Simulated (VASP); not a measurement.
Data:

```
Y
1.0
    1.82839    -3.16686     0.00000
    1.82839     3.16686     0.00000
    0.00000     0.00000     5.64381
Y
2
Direct
  0.33333   0.66667   0.25000
  0.66667   0.33333   0.75000
```

These are PBE GGA, VASP's PBE PAW potentials (set 64) (plane waves; VASP) values and carry that method's errors. Settings: 480 eV cut-off, 18×18×8 Γ-centred mesh, first-order Methfessel-Paxton smearing of 0.10 eV, potentials Y_sv.

Each row applies one change to this cell, which was relaxed at other settings and keeps the small stress of the first row; at a fixed cut-off the stress holds a Pulay part, so it need not integrate to ΔE exactly. Stress is in GPa, positive when the cell is compressed.

```json
[
 {"change": "none", "ΔE (meV/atom)": "0.0", "σxx": "-0.02", "σyy": "-0.02", "σzz": "0.23", "largest shear component, with its sign (GPa)": "0.00", "largest force (eV/Å)": "0.000"},
 {"change": "isotropic strain of +0.5 %", "ΔE (meV/atom)": "0.7", "σxx": "-0.63", "σyy": "-0.63", "σzz": "-0.38", "largest shear component, with its sign (GPa)": "0.00", "largest force (eV/Å)": "0.000"},
 {"change": "isotropic strain of -0.5 %", "ΔE (meV/atom)": "1.2", "σxx": "0.61", "σyy": "0.61", "σzz": "0.88", "largest shear component, with its sign (GPa)": "0.00", "largest force (eV/Å)": "0.000"},
 {"change": "isotropic strain of +1.0 %", "ΔE (meV/atom)": "3.2", "σxx": "-1.20", "σyy": "-1.20", "σzz": "-0.95", "largest shear component, with its sign (GPa)": "0.00", "largest force (eV/Å)": "0.000"},
 {"change": "isotropic strain of -1.0 %", "ΔE (meV/atom)": "4.4", "σxx": "1.28", "σyy": "1.28", "σzz": "1.56", "largest shear component, with its sign (GPa)": "0.00", "largest force (eV/Å)": "0.000"},
 {"change": "isotropic strain of +1.5 %", "ΔE (meV/atom)": "7.5", "σxx": "-1.75", "σyy": "-1.75", "σzz": "-1.50", "largest shear component, with its sign (GPa)": "0.00", "largest force (eV/Å)": "0.000"},
 {"change": "isotropic strain of -1.5 %", "ΔE (meV/atom)": "9.6", "σxx": "1.97", "σyy": "1.97", "σzz": "2.27", "largest shear component, with its sign (GPa)": "0.00", "largest force (eV/Å)": "0.000"},
 {"change": "isotropic strain of +2.0 %", "ΔE (meV/atom)": "13.6", "σxx": "-2.26", "σyy": "-2.26", "σzz": "-2.01", "largest shear component, with its sign (GPa)": "0.00", "largest force (eV/Å)": "0.000"},
 {"change": "isotropic strain of -2.0 %", "ΔE (meV/atom)": "16.8", "σxx": "2.68", "σyy": "2.68", "σzz": "3.02", "largest shear component, with its sign (GPa)": "0.00", "largest force (eV/Å)": "0.000"},
 {"change": "isotropic strain of +2.5 %", "ΔE (meV/atom)": "21.3", "σxx": "-2.75", "σyy": "-2.75", "σzz": "-2.49", "largest shear component, with its sign (GPa)": "0.00", "largest force (eV/Å)": "0.000"},
 {"change": "isotropic strain of -2.5 %", "ΔE (meV/atom)": "26.1", "σxx": "3.43", "σyy": "3.43", "σzz": "3.81", "largest shear component, with its sign (GPa)": "0.00", "largest force (eV/Å)": "0.000"},
 {"change": "isotropic strain of +3.0 %", "ΔE (meV/atom)": "30.6", "σxx": "-3.21", "σyy": "-3.21", "σzz": "-2.95", "largest shear component, with its sign (GPa)": "0.00", "largest force (eV/Å)": "0.000"},
 {"change": "isotropic strain of -3.0 %", "ΔE (meV/atom)": "37.6", "σxx": "4.21", "σyy": "4.21", "σzz": "4.64", "largest shear component, with its sign (GPa)": "0.00", "largest force (eV/Å)": "0.000"}
]
```

Failed runs are left out, and for metals the shear rows, which the mesh's noise covers.

The compound is Y in the hcp structure.
